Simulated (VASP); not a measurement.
Computed with AM05 GGA, VASP's PBE PAW potentials (set 64) (plane waves; VASP).

The input files of a VASP run:

POSCAR:
```
Ag2O
1.0
  4.7163368567   0.0000000000   0.0000000000
  0.0000000000   4.7163368567   0.0000000000
  0.0000000000   0.0000000000   4.7163368567
Ag O
4 2
direct
  0.7500000000   0.2500000000   0.7500000000
  0.2500000000   0.7500000000   0.7500000000
  0.7500000000   0.7500000000   0.2500000000
  0.2500000000   0.2500000000   0.2500000000
  0.0000000000   0.0000000000   0.0000000000
  0.5000000000   0.5000000000   0.5000000000
```

File KPOINTS:
```
Automatic
0
G
 7 7 7
```

INCAR:
```
EDIFF=1E-7
GGA=AM   ! AM05
NEDOS=601
LWAVE=.FALSE.
ISMEAR=-5
NELM=100
LORBIT=11
LMAXMIX=4
LASPH=.TRUE.   ! aspherical one-centre terms
LCHARG=.TRUE.
PREC=Accurate
ENCUT=520   ! plane-wave cut-off (eV)
SYSTEM=Ag2O
ISIF=2   ! forces and stress, cell fixed
ALGO=Normal   ! blocked Davidson
LEFG=.TRUE.
LREAL=.FALSE.
```

POTCAR, in this order: Ag O (PBE.64 set). Program: vasp_std.

**Question.** What does the run give for the energy per atom (σ→0), band gap (on the k-mesh)?

**Answer.** 
The energy per atom (σ→0) is -3.746 eV/atom and the band gap (on the k-mesh) is 0.02 eV.

### OSZICAR
```
...
DAV:  10    -0.224765295651E+02    0.19519E-02   -0.39226E-02  1364   0.112E+00    0.154E-01
DAV:  11    -0.224765997928E+02   -0.70228E-04   -0.54688E-04  1591   0.139E-01    0.121E-01
DAV:  12    -0.224766340902E+02   -0.34297E-04   -0.95368E-05  1452   0.781E-02    0.481E-02
DAV:  13    -0.224766117895E+02    0.22301E-04   -0.11588E-04  1915   0.803E-02    0.999E-03
DAV:  14    -0.224766131412E+02   -0.13517E-05   -0.11846E-05  1342   0.223E-02    0.825E-03
DAV:  15    -0.224766128087E+02    0.33253E-06   -0.21474E-06  1460   0.847E-03    0.829E-04
DAV:  16    -0.224766128373E+02   -0.28546E-07   -0.74900E-08   826   0.222E-03
   1 F= -.22476613E+02 E0= -.22476613E+02  d E =0.000000E+00
```

The compound is Ag2O in the cuprite structure. It was relaxed first.
